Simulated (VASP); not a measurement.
OSZICAR of a VASP run on Mg$_{2}$Sn (space group Fm-3m):

OSZICAR:
```
       N       E                     dE             d eps       ncg     rms          rms(c)
DAV:   1     0.757157637013E+02    0.75716E+02   -0.67523E+03   416   0.101E+03
DAV:   2    -0.266088731709E+01   -0.78377E+02   -0.76913E+02   426   0.250E+02
DAV:   3    -0.741294191793E+01   -0.47521E+01   -0.46865E+01   526   0.678E+01
DAV:   4    -0.750866101179E+01   -0.95719E-01   -0.95699E-01   479   0.105E+01
DAV:   5    -0.751246891764E+01   -0.38079E-02   -0.38079E-02   558   0.186E+00    0.348E+00
DAV:   6    -0.729338525766E+01    0.21908E+00   -0.22465E-01   486   0.221E+00    0.201E+00
DAV:   7    -0.722978150988E+01    0.63604E-01   -0.19619E-01   461   0.308E+00    0.464E-01
DAV:   8    -0.723073547602E+01   -0.95397E-03   -0.12321E-02   496   0.151E+00    0.172E-01
DAV:   9    -0.723096779931E+01   -0.23232E-03   -0.79857E-04   511   0.362E-01    0.275E-02
DAV:  10    -0.723096795887E+01   -0.15956E-06   -0.91431E-05   474   0.543E-02    0.927E-03
DAV:  11    -0.723097245788E+01   -0.44990E-05   -0.14395E-05   451   0.362E-02    0.441E-03
DAV:  12    -0.723097251905E+01   -0.61177E-07   -0.28666E-07   363   0.730E-03
   1 F= -.72309725E+01 E0= -.72234493E+01  d E =-.150464E-01
```

Problem. Which electronic solver shows in the log?

Solution. It is blocked Davidson (ALGO = Normal, or the opening steps of other solvers). The INCAR had ALGO = Normal.

Problem. Did the electronic loop converge?

Solution. The calculation finished and met its thresholds. It stopped with EDIFF = 1E-6, NELM = 100 (PBE GGA, plane waves, VASP's PBE PAW potentials (set 64)).

The structure comes from a computed database's Mg2Sn entry; how it stands against other phases isn't given here. The entry's lattice was scaled by 0.98 before the run, which makes the volume 5.9 % smaller, and the cell was not relaxed at this level.
